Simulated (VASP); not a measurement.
# LaAs (zincblende type) (F-43m) in VASP: further runs

Runs on LaAs (zincblende type). Level: PBEsol. Tasks: single point.

Program: VASP 6.6.1. These are calculated values, not measurements. Logs are shortened: lines on timing, memory, paths and dates and some standing lists are left out, and cuts for length are marked.

### 1 The cell of the first run

It takes space group F-43m (No. 216, cubic). The conventional cell has a = 5.071 Å, b = 5.071 Å, c = 5.071 Å, α = 90.00°, β = 90.00°, γ = 90.00°. Within 2.9 Å of La (site symmetry -43m) lie 4 As at 2.20 Å. Within 2.9 Å of As (site symmetry -43m) lie 4 La at 2.20 Å.

### 2 Single point, PBEsol (16.30 Å³/atom)

Input file INCAR:

```
SYSTEM = LaAs
ALGO = Normal ; EDIFF = 1E-7
ENCUT = 520 ; GGA = PS
ISIF = 2 ; ISMEAR = -1
LASPH = .TRUE. ; LCHARG = .FALSE.
LREAL = .FALSE. ; LWAVE = .FALSE.
NBANDS = 15 ; NELM = 100
PREC = Accurate ; SIGMA = 0.05
```

Input file KPOINTS:

```
k-points
0
G
  12 12 12
  0 0 0
```

Input file POSCAR:

```
LaAs
1.0
    0.0000000000      2.5354575158      2.5354575158
    2.5354575158      0.0000000000      2.5354575158
    2.5354575158      2.5354575158      0.0000000000
La As
1 1
Direct
    0.0000000000      0.0000000000      0.0000000000
    0.2500000000      0.2500000000      0.2500000000
```

Potentials or basis: VASP PAW PBE potentials, release 64 (La, As).

Run with:

```
$ cat potpaw_PBE.64/La/POTCAR potpaw_PBE.64/As/POTCAR > POTCAR
$ mpirun -np 1 vasp_std > vasp.out
```

OUTCAR:

```text
SYSTEM = LaAs
   EDIFF = 1E-7
   ENCUT = 520
   GGA = PS
   ISIF = 2
   ISMEAR = -1
   LASPH = .TRUE.
   LREAL = .FALSE.
   NELM = 100
   PREC = Accurate

 ion  position               nearest neighbor table
   1  0.000  0.000  0.000-   2 2.20   2 2.20   2 2.20   2 2.20
   2  0.250  0.250  0.250-   1 2.20   1 2.20   1 2.20   1 2.20

  LATTYP: Found a face centered cubic cell.
 ALAT       =     5.0709150316

  Lattice vectors:

 A1 = (   0.0000000000,   2.5354575158,   2.5354575158)
 A2 = (   2.5354575158,   0.0000000000,   2.5354575158)
 A3 = (   2.5354575158,   2.5354575158,   0.0000000000)

Analysis of symmetry for initial positions (statically):
=====================================================================
 Subroutine PRICEL returns:
 Original cell was already a primitive cell.

 Routine SETGRP: Setting up the symmetry group for a
 face centered cubic supercell.

 Subroutine GETGRP returns: Found 24 space group operations
 (whereof 24 operations were pure point group operations)
 out of a pool of 48 trial point group operations.

The static configuration has the point symmetry T_d .

Analysis of symmetry for dynamics (positions and initial velocities):
=====================================================================
 Subroutine PRICEL returns:
 Original cell was already a primitive cell.

 Routine SETGRP: Setting up the symmetry group for a
 face centered cubic supercell.

 Subroutine GETGRP returns: Found 24 space group operations
 (whereof 24 operations were pure point group operations)
 out of a pool of 48 trial point group operations.

The dynamic configuration has the point symmetry T_d .

 Subroutine INISYM returns: Found 24 space group operations
 (whereof 24 operations are pure point group operations),
 and found     1 'primitive' translations

----------------------------------------------------------------------------------------

                                     Primitive cell

  volume of cell :      32.5986

  direct lattice vectors                    reciprocal lattice vectors
     0.000000000  2.535457516  2.535457516    -0.197203068  0.197203068  0.197203068
     2.535457516  0.000000000  2.535457516     0.197203068 -0.197203068  0.197203068
     2.535457516  2.535457516  0.000000000     0.197203068  0.197203068 -0.197203068

  length of vectors
     3.585678406  3.585678406  3.585678406     0.341565733  0.341565733  0.341565733

  position of ions in fractional coordinates (direct lattice)
     0.000000000  0.000000000  0.000000000
     0.250000000  0.250000000  0.250000000

  ion indices of the primitive-cell ions
   primitive index   ion index
                 1           1
                 2           2

----------------------------------------------------------------------------------------

 KPOINTS: k-points

Automatic generation of k-mesh.
 Grid dimensions read from file:
 generate k-points for:   12   12   12

 Generating k-lattice:

  Cartesian coordinates                     Fractional coordinates (reciprocal lattice)
    -0.016433589  0.016433589  0.016433589     0.083333333  0.000000000  0.000000000
     0.016433589 -0.016433589  0.016433589     0.000000000  0.083333333  0.000000000
     0.016433589  0.016433589 -0.016433589     0.000000000  0.000000000  0.083333333

  Length of vectors
     0.028463811  0.028463811  0.028463811

  Shift w.r.t. Gamma in fractional coordinates (k-lattice)
     0.000000000  0.000000000  0.000000000

 Subroutine IBZKPT returns following result:
 ===========================================

 Found     72 irreducible k-points:

 Following reciprocal coordinates:
            Coordinates               Weight
  0.000000  0.000000  0.000000      1.000000
  0.083333  0.000000  0.000000      8.000000
  0.166667  0.000000  0.000000      8.000000
  0.250000  0.000000  0.000000      8.000000
  0.333333  0.000000  0.000000      8.000000
  0.416667  0.000000  0.000000      8.000000
[... 16 lines left out ...]
  0.500000  0.166667  0.000000     24.000000
 -0.416667  0.166667  0.000000     24.000000
 [... further k-points ...]
   k-points           NKPTS =     72   k-points in BZ     NKDIM =     72   number of bands    NBANDS=     15
   number of dos      NEDOS =    301   number of ions     NIONS =      2
   total plane-waves  NPLWV =  21952
   dimension x,y,z NGX =    28 NGY =   28 NGZ =   28
   dimension x,y,z NGXF=    56 NGYF=   56 NGZF=   56
   ions per type =               1   1
   NGX,Y,Z   is equivalent  to a cutoff of  12.98, 12.98, 12.98 a.u.
   NGXF,Y,Z  is equivalent  to a cutoff of  25.96, 25.96, 25.96 a.u.
 SYSTEM =  LaAs
   PREC   = accura    normal or accurate (medium, high low for compatibility)
   ISTART =      0    job   : 0-new  1-cont  2-samecut
   ICHARG =      2    charge: 1-file 2-atom 10-const
   ISPIN  =      1    spin polarized calculation?
   LNONCOLLINEAR =      F non collinear calculations
   LSORBIT =      F    spin-orbit coupling
   LASPH  =      T    aspherical Exc in radial PAW
   ENCUT  =  520.0 eV  38.22 Ry    6.18 a.u.   6.67  6.67  6.67*2*pi/ulx,y,z
   NELM   =    100;   NELMIN=  2; NELMDL= -5     # of ELM steps
   EDIFF  = 0.1E-06   stopping-criterion for ELM
   LREAL  =      F    real-space projection
   EDIFFG = 0.1E-05   stopping-criterion for IOM
   NSW    =      0    number of steps for IOM
   IBRION =     -1    ionic relax: 0-MD 1-quasi-New 2-CG
   NFREE  =      0    steps in history (QN), initial steepest desc. (CG)
   ISIF   =      2    stress and relaxation
   ISYM   =      2    0-nonsym 1-usesym 2-fastsym
   POTIM  = 0.5000    time-step for ionic-motion
   TEBEG  =    0.0;   TEEND  =   0.0 temperature during run
   PSTRESS=    0.0 pullay stress
   NELECT =      16.0000    total number of electrons
   NUPDOWN=      -1.0000    fix difference up-down
   EMIN   =  10.00;   EMAX   =-10.00  energy-range for DOS
   EFERMI =   0.00;   METHOD = LEGACY
   ISMEAR =    -1;   SIGMA  =   0.05  broadening in eV -4-tet -1-fermi 0-gaus
   EFERMI_NEDOS =   21; number of points for ismear=-14 and -15
   IALGO  =     38    algorithm
   IMIX   =      4    mixing-type and parameters
     AMIX     =   0.40;   BMIX     =  1.00
     AMIX_MAG =   1.60;   BMIX_MAG =  1.00
  volume/ion in A,a.u.               =      16.30       109.99
  Fermi-wavevector in a.u.,A,eV,Ry     =   1.291363  2.440323 22.689341  1.667620
  Thomas-Fermi vector in A             =   2.423138
   LORBIT       =      0    0 simple, 1 ext, 2 COOP (PROOUT), +10 PAW based schemes
   GGA     = PS    functional components
   LHFCALC =     F    Hartree Fock is set to
   AEXX    =    0.0000 exact exchange contribution
   IVDW    =     0    specifies the selected vdW correction
   LEPSILON=     F    determine dielectric tensor
   LRPA    =     F    only Hartree local field effects (RPA)
 non-spin polarized calculation
  energy-cutoff  :      520.00
  volume of cell :       32.60
 maximum number of plane-waves:       899
   NGX = 13   NGY = 13   NGZ = 13

 number of electron      15.9999999 magnetization

 Free energy of the ion-electron system (eV)
  ---------------------------------------------------
  ext. energy  EPLUGINS =         0.00000000
  ---------------------------------------------------
  free energy    TOTEN  =        -0.17945732 eV

  energy without entropy =       -0.17254862  energy(sigma->0) =       -0.17600297

 E-fermi :  13.4233     XC(G=0): -12.2321

 val. band max:       13.3536146025   @ k =   0.5000   0.0000   0.0000
 cond. band min:      13.4267479272   @ k =   0.3333   0.3333   0.0000
 fundamental gap:      0.0731333247
 Fermi energy:        13.4233380070

 k-point     1 :       0.0000    0.0000    0.0000
  band No.  band energies     occupation
      1     -19.4853      2.00000
      2      -2.3624      2.00000
      3      -2.3624      2.00000
      4      -2.3624      2.00000
      5       2.9256      2.00000
      6       8.6700      2.00000
      7       8.6700      2.00000
      8       8.6700      2.00000
      9      13.6562      0.01881
     10      15.7602      0.00000
     11      15.7602      0.00000
     12      16.3038      0.00000
     13      16.3038      0.00000
     14      16.3038      0.00000
     15      17.7887      0.00000

 k-point     2 :       0.0833    0.0000    0.0000
  band No.  band energies     occupation
      1     -19.4438      2.00000
      2      -2.8014      2.00000
      3      -2.4058      2.00000
      4      -2.4058      2.00000
      5       3.2848      2.00000
      6       8.6911      2.00000
      7       8.7849      2.00000
      8       8.7849      2.00000
      9      13.9437      0.00006
     10      15.3334      0.00000
     11      15.3334      0.00000
     12      16.2445      0.00000
     13      16.7072      0.00000
     14      16.7072      0.00000
     15      17.7922      0.00000

 k-point     3 :       0.1667    0.0000    0.0000
  band No.  band energies     occupation
      1     -19.3274      2.00000
      2      -3.7751      2.00000
      3      -2.5206      2.00000
      4      -2.5206      2.00000
      5       3.9290      2.00000
      6       8.9808      2.00000
      7       9.0774      2.00000
      8       9.0774      2.00000
      9      14.5367      0.00000
     10      14.8781      0.00000
     11      14.8781      0.00000
     12      16.1738      0.00000
     13      17.1217      0.00000
     14      17.1217      0.00000
     15      17.8008      0.00000
[... 343 lines left out ...]
 k-point    23 :       0.5000    0.1667    0.0000
  band No.  band energies     occupation
      1     -18.7374      2.00000
      2      -6.3445      2.00000
      3      -3.6275      2.00000
      4      -3.1824      2.00000
      5       5.1912      2.00000
      6       9.3746      2.00000
      7      10.6453      2.00000
      8      11.8877      2.00000
      9      14.9417      0.00000
     10      15.8987      0.00000
     11      16.0275      0.00000
     12      16.6520      0.00000
     13      17.2127      0.00000
     14      17.5236      0.00000
     15      17.8625      0.00000

 k-point    24 :      -0.4167    0.1667    0.0000
  band No.  band energies     occupation
      1     -18.7241      2.00000
      2      -6.3874      2.00000
      3      -3.7456      2.00000
      4      -3.1008      2.00000
      5       5.2109      2.00000
      6       9.5689      2.00000
      7      10.4718      2.00000
      8      12.4048      2.00000
      9      14.5417      0.00000
     10      15.2911      0.00000
     11      16.0391      0.00000
     12      16.9003      0.00000
     13      17.3421      0.00000
     14      17.4547      0.00000
     15      17.8464      0.00000

 [... further k-points ...]
[... 5 lines left out ...]
  --------------------------------------------------------------------------------------
  -------------------------------------------------------------------------------------
  Total       35.9324837     35.9324837     35.9324837     -0.0000000      0.0000000      0.0000000
  in kB     1766.0329833   1766.0329833   1766.0329833     -0.0000000      0.0000000      0.0000000
  external PRESSURE =    1766.0329833 kB  Pullay stress =       0.0000000 kB

 VOLUME and BASIS-vectors are now :
 -----------------------------------------------------------------------------
  energy-cutoff  :      520.00
  volume of cell :       32.60
      direct lattice vectors                 reciprocal lattice vectors
     0.000000000  2.535457516  2.535457516    -0.197203068  0.197203068  0.197203068
     2.535457516  0.000000000  2.535457516     0.197203068 -0.197203068  0.197203068
     2.535457516  2.535457516  0.000000000     0.197203068  0.197203068 -0.197203068

 POSITION                                       TOTAL-FORCE (eV/Angst)
 -----------------------------------------------------------------------------------
      0.00000      0.00000      0.00000         0.000000      0.000000      0.000000
      1.26773      1.26773      1.26773        -0.000000     -0.000000     -0.000000
 -----------------------------------------------------------------------------------
    total drift:                               -0.000000     -0.000000     -0.000000

  FREE ENERGIE OF THE ION-ELECTRON SYSTEM (eV)
  ---------------------------------------------------
  free  energy   TOTEN  =        -0.1794573160 eV

  energy  without entropy=       -0.1725486241  energy(sigma->0) =       -0.17600297
```

Run time: 26 s. Hardware: 1 thread of Intel Xeon Platinum 8559C (Emerald Rapids), shared host; peak memory 0.2 GiB.

The run converged, but its numbers aren't listed here, since they failed a check.

Caveat: the cell stands under pressure; the PAW data sets were made with another functional, which shifts forces and pressure a little; spin-orbit coupling is left out, which moves the levels of the heavy elements.

### 3 Single point, PBEsol (18.95 Å³/atom)

This run uses another cell than the first one, of 18.95 Å³/atom.

Input file INCAR:

```
PREC = Accurate
ENCUT = 520
EDIFF = 1E-6
ISMEAR = -1
SIGMA = 0.05
LREAL = False
LASPH = True
NELM = 100
ALGO = Normal
ISIF = 2
LWAVE = False
LCHARG = False
GGA = PS
NBANDS = 15
```

Input file KPOINTS:

```
Automatic mesh
0
Gamma
  12 12 12
```

Input file POSCAR:

```
LaAs
1.0
    0.0000000000      2.6661844274      2.6661844274
    2.6661844274      0.0000000000      2.6661844274
    2.6661844274      2.6661844274      0.0000000000
La As
1 1
Direct
    0.0000000000      0.0000000000      0.0000000000
    0.2500000000      0.2500000000      0.2500000000
```

Potentials or basis: VASP PAW PBE potentials, release 64 (La, As).

Run with:

```
$ cat potpaw_PBE.64/La/POTCAR potpaw_PBE.64/As/POTCAR > POTCAR
$ mpirun -np 1 vasp_std > vasp.out
```

It took 26 s on 1 thread of Intel Xeon Platinum 8559C (Emerald Rapids), shared host; peak memory 0.2 GiB.

The run converged. Its results:

* Free energy: -4.8182 eV
* Pressure: 109.7 GPa
* Band gap on the k mesh: zero (bands 8 and 9 overlap by 0.45 eV)

Levels at points of the mesh, in eV from the Fermi level:
```
           k point  band 5  band 6  band 7  band 8  band 9  band 10  band 11  band 12
(0.00, 0.00, 0.00)  -10.77   -4.08   -4.08   -4.08    0.59     2.44     2.44     3.06
(0.50, 0.00, 0.00)   -9.15   -3.14   -3.14   -0.77    1.72     2.55     2.55     2.90
(0.50, 0.50, 0.00)   -8.33   -5.41    0.36    0.36    1.18     3.01     3.07     3.34
```

Caveat: the cell stands under pressure; semilocal functionals underestimate gaps, and a narrow one can read as zero; the PAW data sets were made with another functional, which shifts forces and pressure a little; spin-orbit coupling is left out, which moves the levels of the heavy elements.

(Continued in part 2 of 2.)

The gap in the log of VASP goes by the Fermi energy; the results here count the filled bands.